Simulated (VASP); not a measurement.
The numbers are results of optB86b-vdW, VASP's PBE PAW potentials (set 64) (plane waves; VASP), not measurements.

VASP input:

POSCAR:
```
MoSi2
1
   -1.6065711454     1.6065711454     3.9324489817
    1.6065711454    -1.6065711454     3.9324489817
    1.6065711454     1.6065711454    -3.9324489817
Si Mo
2 1
Direct
  0.6647651235   0.6647651235   1.0000000000
  0.3352348765   0.3352348765   0.0000000000
  0.0000000000   0.0000000000   0.0000000000
```

KPOINTS:
```
k-points along high-symmetry lines
10
Line-mode
Reciprocal
  0.000000   0.000000   0.000000 ! GAMMA
  0.000000   0.000000   0.500000 ! X

  0.000000   0.000000   0.500000 ! X
  0.250000   0.250000   0.250000 ! P

  0.250000   0.250000   0.250000 ! P
  0.000000   0.500000  -0.000000 ! N

  0.000000   0.500000  -0.000000 ! N
  0.000000   0.000000   0.000000 ! GAMMA

  0.000000   0.000000   0.000000 ! GAMMA
  0.500000   0.500000  -0.500000 ! M

  0.500000   0.500000  -0.500000 ! M
  0.291803   0.708197  -0.291803 ! S

 -0.291803   0.291803   0.291803 ! S_0
  0.000000   0.000000   0.000000 ! GAMMA

  0.000000   0.000000   0.500000 ! X
 -0.083607   0.083607   0.500000 ! R

  0.500000   0.500000  -0.083607 ! G
  0.500000   0.500000  -0.500000 ! M
```

**INCAR**
```
SYSTEM = MoSi2
PREC = Accurate; ENCUT = 520; LREAL = .False.
LASPH = .True.; ICHARG = 11
EDIFF = 1E-7; NELM = 100; ALGO = Normal
LMAXMIX = 4
ISMEAR = 0; SIGMA = 0.05
GGA = MK; LUSE_VDW = .True.; AGGAC = 0.0
PARAM1 = 0.1234; PARAM2 = 1.0
LWAVE = .False.; LCHARG = .False.; LORBIT = 11
```

POTCAR, in this order: Si Mo_sv (PBE.64 set). Program: vasp_std. Read from the step before: CHGCAR.

The resulting files:

File OSZICAR:
```
       N       E                     dE             d eps       ncg     rms          rms(c)
DAV:   1     0.132214950398E+03    0.13221E+03   -0.11565E+04  2700   0.139E+03
DAV:   2    -0.139474759486E+02   -0.14616E+03   -0.14369E+03  3267   0.339E+02
DAV:   3    -0.172153832426E+02   -0.32679E+01   -0.31676E+01  3680   0.449E+01
DAV:   4    -0.172333748400E+02   -0.17992E-01   -0.17986E-01  2967   0.381E+00
DAV:   5    -0.172335430340E+02   -0.16819E-03   -0.16817E-03  3694   0.348E-01
DAV:   6    -0.172335460626E+02   -0.30286E-05   -0.30276E-05  3078   0.416E-02
DAV:   7    -0.172335461516E+02   -0.89014E-07   -0.89063E-07  3728   0.560E-03
   1 F= -.17233546E+02 E0= -.17233289E+02  d E =-.515159E-03
```

### OUTCAR
```
 val. band max:       12.1818640755   @ k =  -0.0324   0.0324   0.0324

 cond. band min:      12.2416170774   @ k =   0.0000   0.0556   0.0000



 k-point     1 :       0.0000    0.0000    0.0000
  band No.  band energies     occupation
      1     -48.6105      2.00000
      2     -22.7805      2.00000
      3     -22.7091      2.00000
      4     -22.7091      2.00000
      5      -1.2460      2.00000
      6       5.7648      2.00000
      7       8.6587      2.00000
      8       9.0814      2.00000
      9       9.4733      2.00000
     10       9.4733      2.00000
     11      12.4207      0.00000
     12      15.1585      0.00000
     13      15.4211      0.00000
     14      15.5419      0.00000
     15      15.5419      0.00000

 k-point     2 :       0.0000    0.0000    0.0556
  band No.  band energies     occupation
      1     -48.6094      2.00000
      2     -22.7790      2.00000
      3     -22.7164      2.00000
      4     -22.7153      2.00000
      5      -1.1510      2.00000
      6       5.8497      2.00000
      7       8.2808      2.00000
      8       9.1068      2.00000
      9       9.2345      2.00000
     10       9.8890      2.00000
     11      12.0548      1.99999
     12      14.8314      0.00000
     13      15.4119      0.00000
     14      15.5788      0.00000
     15      15.5884      0.00000

 k-point     3 :       0.0000    0.0000    0.1111
  band No.  band energies     occupation
      1     -48.6064      2.00000
      2     -22.7748      2.00000
      3     -22.7372      2.00000
      4     -22.7334      2.00000
      5      -0.8704      2.00000
      6       6.0869      2.00000
      7       7.7513      2.00000
      8       8.6528      2.00000
      9       9.1862      2.00000
     10      10.4655      2.00000
     11      11.1816      2.00000
     12      14.3619      0.00000
     13      15.3472      0.00000
     14      15.6985      0.00000
     15      15.7898      0.00000

...
```

The density is held fixed in this step, so its total energy and stress have no physical meaning. The result is a metal: band 11 is empty at Γ but filled at the next k-points, so the lines "val. band max" and "cond. band min" only give the highest filled and lowest empty levels on the path, not the edges of a gap.

The compound is MoSi2 in the MoSi2 type structure. It was relaxed first.
